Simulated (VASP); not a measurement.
A convergence study with VASP on Ho (hcp): a few settings are varied, all else stays as given below, so the limit is that of these other settings. The cell's lengths are 1 % over those of the tabulated start and one atom is moved, so it is off equilibrium.

```
Ho
1.0
    1.80790    -3.13137     0.00000
    1.80790     3.13137     0.00000
    0.00000     0.00000     5.67620
Ho
2
Cartesian
  1.80790   1.04379   1.41905
  1.86850  -1.04379   4.25715
```

Computed with PBE GGA, VASP's PBE PAW potentials (set 64) (plane waves; VASP). The last row used: 550 eV cut-off, 10×10×5 Γ-centred mesh, first-order Methfessel-Paxton smearing of 0.10 eV, potentials Ho_3.

The 4f electrons are frozen in the core of the lanthanide potential, so the 4f levels and their magnetism are missing.

```json
[
 {"setting": "ALGO = Normal, EDIFF = 1E-2", "E (eV/atom)": "-4.5025", "pressure (GPa)": "-5.14", "largest force (eV/Å)": "0.075", "electronic steps": "6"},
 {"setting": "ALGO = Normal, EDIFF = 1E-3", "E (eV/atom)": "-4.5065", "pressure (GPa)": "-0.70", "largest force (eV/Å)": "0.076", "electronic steps": "8"},
 {"setting": "ALGO = Normal, EDIFF = 1E-4", "E (eV/atom)": "-4.5065", "pressure (GPa)": "-0.98", "largest force (eV/Å)": "0.077", "electronic steps": "9"},
 {"setting": "ALGO = Normal, EDIFF = 1E-5", "E (eV/atom)": "-4.5065", "pressure (GPa)": "-0.98", "largest force (eV/Å)": "0.076", "electronic steps": "10"},
 {"setting": "ALGO = Normal, EDIFF = 1E-6", "E (eV/atom)": "-4.5065", "pressure (GPa)": "-0.99", "largest force (eV/Å)": "0.077", "electronic steps": "11"},
 {"setting": "ALGO = Normal, EDIFF = 1E-7", "E (eV/atom)": "-4.5065", "pressure (GPa)": "-1.00", "largest force (eV/Å)": "0.077", "electronic steps": "13"},
 {"setting": "ALGO = Normal, EDIFF = 1E-8", "E (eV/atom)": "-4.5065", "pressure (GPa)": "-1.01", "largest force (eV/Å)": "0.077", "electronic steps": "14"},
 {"setting": "ALGO = Normal, EDIFF = 1E-9", "E (eV/atom)": "-4.5065", "pressure (GPa)": "-1.00", "largest force (eV/Å)": "0.077", "electronic steps": "18"},
 {"setting": "ALGO = Fast, EDIFF = 1E-2", "E (eV/atom)": "-4.5021", "pressure (GPa)": "-5.85", "largest force (eV/Å)": "0.076", "electronic steps": "6"},
 {"setting": "ALGO = Fast, EDIFF = 1E-3", "E (eV/atom)": "-4.5066", "pressure (GPa)": "-0.39", "largest force (eV/Å)": "0.075", "electronic steps": "9"},
 {"setting": "ALGO = Fast, EDIFF = 1E-4", "E (eV/atom)": "-4.5065", "pressure (GPa)": "-0.94", "largest force (eV/Å)": "0.076", "electronic steps": "11"},
 {"setting": "ALGO = Fast, EDIFF = 1E-5", "E (eV/atom)": "-4.5065", "pressure (GPa)": "-1.03", "largest force (eV/Å)": "0.077", "electronic steps": "12"},
 {"setting": "ALGO = Fast, EDIFF = 1E-6", "E (eV/atom)": "-4.5065", "pressure (GPa)": "-1.01", "largest force (eV/Å)": "0.077", "electronic steps": "16"},
 {"setting": "ALGO = Fast, EDIFF = 1E-7", "E (eV/atom)": "-4.5065", "pressure (GPa)": "-0.95", "largest force (eV/Å)": "0.077", "electronic steps": "19"},
 {"setting": "ALGO = Fast, EDIFF = 1E-8", "E (eV/atom)": "-4.5065", "pressure (GPa)": "-1.00", "largest force (eV/Å)": "0.077", "electronic steps": "34"},
 {"setting": "ALGO = Fast, EDIFF = 1E-9", "E (eV/atom)": "-4.5065", "pressure (GPa)": "-1.00", "largest force (eV/Å)": "0.077", "electronic steps": "31"},
 {"setting": "ALGO = All, EDIFF = 1E-3", "E (eV/atom)": "-4.5064", "pressure (GPa)": "-0.88", "largest force (eV/Å)": "0.114", "electronic steps": "11"},
 {"setting": "ALGO = All, EDIFF = 1E-4", "E (eV/atom)": "-4.5065", "pressure (GPa)": "-0.97", "largest force (eV/Å)": "0.080", "electronic steps": "13"},
 {"setting": "ALGO = All, EDIFF = 1E-5", "E (eV/atom)": "-4.5065", "pressure (GPa)": "-1.02", "largest force (eV/Å)": "0.073", "electronic steps": "17"},
 {"setting": "ALGO = All, EDIFF = 1E-6", "E (eV/atom)": "-4.5065", "pressure (GPa)": "-1.01", "largest force (eV/Å)": "0.074", "electronic steps": "20"},
 {"setting": "ALGO = All, EDIFF = 1E-7", "E (eV/atom)": "-4.5065", "pressure (GPa)": "-1.00", "largest force (eV/Å)": "0.077", "electronic steps": "25"},
 {"setting": "ALGO = All, EDIFF = 1E-8", "E (eV/atom)": "-4.5065", "pressure (GPa)": "-1.00", "largest force (eV/Å)": "0.077", "electronic steps": "28"},
 {"setting": "ALGO = All, EDIFF = 1E-9", "E (eV/atom)": "-4.5065", "pressure (GPa)": "-1.00", "largest force (eV/Å)": "0.077", "electronic steps": "35"}
]
```

Left out are rungs that failed or repeat a setting and relaxations that didn't move; long series are thinned to 24 rows.

The compound is Ho in the hcp structure. The cell was not relaxed at this level, it is distorted from the ideal structure.
